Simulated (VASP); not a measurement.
All values below come from PBE GGA, VASP's PBE PAW potentials (set 64) (plane waves; VASP).

A VASP calculation is set up with these files.

### INCAR
```
SYSTEM  =  Mg54Ge27
PREC  =  Normal; ENCUT  =  400; LREAL  =  Auto
LASPH  =  T; SYMPREC  =  1E-4
EDIFF  =  1E-6; NELM  =  100; NELMIN  =  4
ALGO  =  Fast; LMAXMIX  =  4
ISMEAR  =  0; SIGMA  =  0.05
GGA  =  PE
LWAVE  =  F; LCHARG  =  F; LORBIT  =  11
LVHAR  =  T
```

**KPOINTS**
```
kpoints
0
gamma
  1 1 1
```

**POSCAR**
```
Mg54Ge27
1
    0.0000000000     9.6285114927     9.6285114927
    9.6285114927     0.0000000000     9.6285114927
    9.6285114927     9.6285114927     0.0000000000
Mg Ge
54 27
Direct
  0.2500000000   0.2500000000   0.2500000000
  0.0833330000   0.0833330000   0.0833330000
  0.2500000000   0.2500000000   0.5833330000
  0.0833330000   0.0833330000   0.4166670000
  0.2500000000   0.2500000000   0.9166670000
  0.0833330000   0.0833330000   0.7500000000
  0.2500000000   0.5833330000   0.2500000000
  0.0833330000   0.4166670000   0.0833330000
  0.2500000000   0.5833330000   0.5833330000
  0.0833330000   0.4166670000   0.4166670000
  0.2500000000   0.5833330000   0.9166670000
  0.0833330000   0.4166670000   0.7500000000
  0.2500000000   0.9166670000   0.2500000000
  0.0833330000   0.7500000000   0.0833330000
  0.2500000000   0.9166670000   0.5833330000
  0.0833330000   0.7500000000   0.4166670000
  0.2500000000   0.9166670000   0.9166670000
  0.0833330000   0.7500000000   0.7500000000
  0.5833330000   0.2500000000   0.2500000000
  0.4166670000   0.0833330000   0.0833330000
  0.5833330000   0.2500000000   0.5833330000
  0.4166670000   0.0833330000   0.4166670000
  0.5833330000   0.2500000000   0.9166670000
  0.4166670000   0.0833330000   0.7500000000
  0.5833330000   0.5833330000   0.2500000000
  0.4166670000   0.4166670000   0.0833330000
  0.5833330000   0.5833330000   0.5833330000
  0.4166670000   0.4166670000   0.4166670000
  0.5833330000   0.5833330000   0.9166670000
  0.4166670000   0.4166670000   0.7500000000
  0.5833330000   0.9166670000   0.2500000000
  0.4166670000   0.7500000000   0.0833330000
  0.5833330000   0.9166670000   0.5833330000
  0.4166670000   0.7500000000   0.4166670000
  0.5833330000   0.9166670000   0.9166670000
  0.4166670000   0.7500000000   0.7500000000
  0.9166670000   0.2500000000   0.2500000000
  0.7500000000   0.0833330000   0.0833330000
  0.9166670000   0.2500000000   0.5833330000
  0.7500000000   0.0833330000   0.4166670000
  0.9166670000   0.2500000000   0.9166670000
  0.7500000000   0.0833330000   0.7500000000
  0.9166670000   0.5833330000   0.2500000000
  0.7500000000   0.4166670000   0.0833330000
  0.9166670000   0.5833330000   0.5833330000
  0.7500000000   0.4166670000   0.4166670000
  0.9166670000   0.5833330000   0.9166670000
  0.7500000000   0.4166670000   0.7500000000
  0.9166670000   0.9166670000   0.2500000000
  0.7500000000   0.7500000000   0.0833330000
  0.9166670000   0.9166670000   0.5833330000
  0.7500000000   0.7500000000   0.4166670000
  0.9166670000   0.9166670000   0.9166670000
  0.7500000000   0.7500000000   0.7500000000
  0.0000000000   0.0000000000   0.0000000000
  0.0000000000   0.0000000000   0.3333330000
  0.0000000000   0.0000000000   0.6666670000
  0.0000000000   0.3333330000   0.0000000000
  0.0000000000   0.3333330000   0.3333330000
  0.0000000000   0.3333330000   0.6666670000
  0.0000000000   0.6666670000   0.0000000000
  0.0000000000   0.6666670000   0.3333330000
  0.0000000000   0.6666670000   0.6666670000
  0.3333330000   0.0000000000   0.0000000000
  0.3333330000   0.0000000000   0.3333330000
  0.3333330000   0.0000000000   0.6666670000
  0.3333330000   0.3333330000   0.0000000000
  0.3333330000   0.3333330000   0.3333330000
  0.3333330000   0.3333330000   0.6666670000
  0.3333330000   0.6666670000   0.0000000000
  0.3333330000   0.6666670000   0.3333330000
  0.3333330000   0.6666670000   0.6666670000
  0.6666670000   0.0000000000   0.0000000000
  0.6666670000   0.0000000000   0.3333330000
  0.6666670000   0.0000000000   0.6666670000
  0.6666670000   0.3333330000   0.0000000000
  0.6666670000   0.3333330000   0.3333330000
  0.6666670000   0.3333330000   0.6666670000
  0.6666670000   0.6666670000   0.0000000000
  0.6666670000   0.6666670000   0.3333330000
  0.6666670000   0.6666670000   0.6666670000
```

POTCAR, in this order: Mg Ge (PBE.64 set). Program: vasp_gam. Read from the step before: WAVECAR.

The run wrote:

OUTCAR:
```
 ion  position               nearest neighbor table
   1  0.250  0.250  0.250-  68 2.78  65 2.78  67 2.78  59 2.78  22 3.21  26 3.21   4 3.21   8 3.21
                            10 3.21  20 3.21
   2  0.083  0.083  0.083-  55 2.78  56 2.78  58 2.78  64 2.78  41 3.21  49 3.21  17 3.21  13 3.21
                             5 3.21  37 3.21
   3  0.250  0.250  0.583-  60 2.78  66 2.78  68 2.78  69 2.78  10 3.21  22 3.21   6 3.21  24 3.21
                            12 3.21  28 3.21
   4  0.083  0.083  0.417-  56 2.78  57 2.78  59 2.78  65 2.78  51 3.21  15 3.21  37 3.21  39 3.21
                            13 3.21   1 3.21
   5  0.250  0.250  0.917-  67 2.78  64 2.78  58 2.78  69 2.78   8 3.21  20 3.21  24 3.21  30 3.21
                            12 3.21   2 3.21
   6  0.083  0.083  0.750-  57 2.78  55 2.78  60 2.78  66 2.78  53 3.21  39 3.21  15 3.21   3 3.21
                            41 3.21  17 3.21
   7  0.250  0.583  0.250-  62 2.78  68 2.78  70 2.78  71 2.78  10 3.21  26 3.21  14 3.21  32 3.21
                            16 3.21  28 3.21
   8  0.083  0.417  0.083-  58 2.78  59 2.78  61 2.78  67 2.78  47 3.21  11 3.21  37 3.21  43 3.21
                             5 3.21   1 3.21
   9  0.250  0.583  0.583-  69 2.78  71 2.78  63 2.78  72 2.78  28 3.21  16 3.21  12 3.21  18 3.21
                            30 3.21  34 3.21
  10  0.083  0.417  0.417-  60 2.78  62 2.78  68 2.78  59 2.78  45 3.21   7 3.21  39 3.21  43 3.21
                             3 3.21   1 3.21
  11  0.250  0.583  0.917-  61 2.78  67 2.78  70 2.78  72 2.78   8 3.21  14 3.21  26 3.21  30 3.21
                            18 3.21  36 3.21
  12  0.083  0.417  0.750-  58 2.78  60 2.78  63 2.78  69 2.78   9 3.21  41 3.21  45 3.21  47 3.21
                             3 3.21   5 3.21
...
```

File OSZICAR:
```
       N       E                     dE             d eps       ncg     rms          rms(c)
DAV:   1    -0.209725731423E+03   -0.20973E+03   -0.18985E-05   330   0.588E-03    0.327E-03
RMM:   2    -0.209725730565E+03    0.85765E-06   -0.18042E-06   158   0.190E-03    0.151E-03
RMM:   3    -0.209725730426E+03    0.13879E-06   -0.14783E-06   159   0.157E-03    0.242E-04
RMM:   4    -0.209725730432E+03   -0.54542E-08   -0.13533E-07   113   0.675E-04
   1 F= -.20972573E+03 E0= -.20972573E+03  d E =-.133285E-11
```

OUTCAR:
```
------------------------ aborting loop because EDIFF is reached ----------------------------------------
  FORCE on cell =-STRESS in cart. coord.  units (eV):
  Direction    XX          YY          ZZ          XY          YZ          ZX
  --------------------------------------------------------------------------------------
  Total       -0.9008536     -0.9008536     -0.9008536      0.0000000      0.0000000      0.0000000
  in kB       -0.8084577     -0.8084577     -0.8084577      0.0000000      0.0000000      0.0000000
  external PRESSURE =      -0.8084577 kB  Pullay stress =       0.0000000 kB
  volume of cell :     1785.28
      direct lattice vectors                 reciprocal lattice vectors
     0.000000000  9.628511493  9.628511493    -0.051929107  0.051929107  0.051929107
     9.628511493  0.000000000  9.628511493     0.051929107 -0.051929107  0.051929107
     9.628511493  9.628511493  0.000000000     0.051929107  0.051929107 -0.051929107
  FREE ENERGIE OF THE ION-ELECTRON SYSTEM (eV)
  ---------------------------------------------------
  free  energy   TOTEN  =      -209.7257304319 eV

  energy  without entropy=     -209.7257304319  energy(sigma->0) =     -209.72573043

 total charge

# of ion       s       p       d       tot
------------------------------------------
    1        0.160   0.142   0.025   0.327
    2        0.160   0.142   0.025   0.327
    3        0.160   0.142   0.025   0.327
    4        0.160   0.142   0.025   0.327
    5        0.160   0.142   0.025   0.327
    6        0.160   0.142   0.025   0.327
    7        0.160   0.142   0.025   0.327
    8        0.160   0.142   0.025   0.327
    9        0.160   0.142   0.025   0.327
   10        0.160   0.142   0.025   0.327
   11        0.160   0.142   0.025   0.327
   12        0.160   0.142   0.025   0.327
   13        0.160   0.142   0.025   0.327
   14        0.160   0.142   0.025   0.327
   15        0.160   0.142   0.025   0.327
   16        0.160   0.142   0.025   0.327
   17        0.160   0.142   0.025   0.327
   18        0.160   0.142   0.025   0.327
   19        0.160   0.142   0.025   0.327
   20        0.160   0.142   0.025   0.327
   21        0.160   0.142   0.025   0.327
   22        0.160   0.142   0.025   0.327
   23        0.160   0.142   0.025   0.327
   24        0.160   0.142   0.025   0.327
   25        0.160   0.142   0.025   0.327
   26        0.160   0.142   0.025   0.327
   27        0.160   0.142   0.025   0.327
   28        0.160   0.142   0.025   0.327
   29        0.160   0.142   0.025   0.327
   30        0.160   0.142   0.025   0.327
   31        0.160   0.142   0.025   0.327
   32        0.160   0.142   0.025   0.327
   33        0.160   0.142   0.025   0.327
   34        0.160   0.142   0.025   0.327
   35        0.160   0.142   0.025   0.327
   36        0.160   0.142   0.025   0.327
   37        0.160   0.142   0.025   0.327
   38        0.160   0.142   0.025   0.327
   39        0.160   0.142   0.025   0.327
   40        0.160   0.142   0.025   0.327
   41        0.160   0.142   0.025   0.327
   42        0.160   0.142   0.025   0.327
   43        0.160   0.142   0.025   0.327
   44        0.160   0.142   0.025   0.327
   45        0.160   0.142   0.025   0.327
   46        0.160   0.142   0.025   0.327
   47        0.160   0.142   0.025   0.327
   48        0.160   0.142   0.025   0.327
   49        0.160   0.142   0.025   0.327
   50        0.160   0.142   0.025   0.327
   51        0.160   0.142   0.025   0.327
   52        0.160   0.142   0.025   0.327
   53        0.160   0.142   0.025   0.327
   54        0.160   0.142   0.025   0.327
   55        1.073   1.428   0.007   2.508
   56        1.073   1.428   0.007   2.508
   57        1.073   1.428   0.007   2.508
   58        1.073   1.428   0.007   2.508
   59        1.073   1.428   0.007   2.508
   60        1.073   1.428   0.007   2.508
   61        1.073   1.428   0.007   2.508
   62        1.073   1.428   0.007   2.508
   63        1.073   1.428   0.007   2.508
   64        1.073   1.428   0.007   2.508
   65        1.073   1.428   0.007   2.508
   66        1.073   1.428   0.007   2.508
   67        1.073   1.428   0.007   2.508
   68        1.073   1.428   0.007   2.508
   69        1.073   1.428   0.007   2.508
   70        1.073   1.428   0.007   2.508
   71        1.073   1.428   0.007   2.508
   72        1.073   1.428   0.007   2.508
   73        1.073   1.428   0.007   2.508
   74        1.073   1.428   0.007   2.508
   75        1.073   1.428   0.007   2.508
   76        1.073   1.428   0.007   2.508
   77        1.073   1.428   0.007   2.508
   78        1.073   1.428   0.007   2.508
   79        1.073   1.428   0.007   2.508
   80        1.073   1.428   0.007   2.508
   81        1.073   1.428   0.007   2.508
--------------------------------------------------
tot         37.607  46.236   1.549  85.392
```
(Selected blocks of OUTCAR.)

The supercell is sampled at Γ alone, which is coarse: total energies, pressure and levels can be off, energies of defects by several tenths of an eV.

The cell is a supercell, built from a database entry that may be metastable or hypothetical.
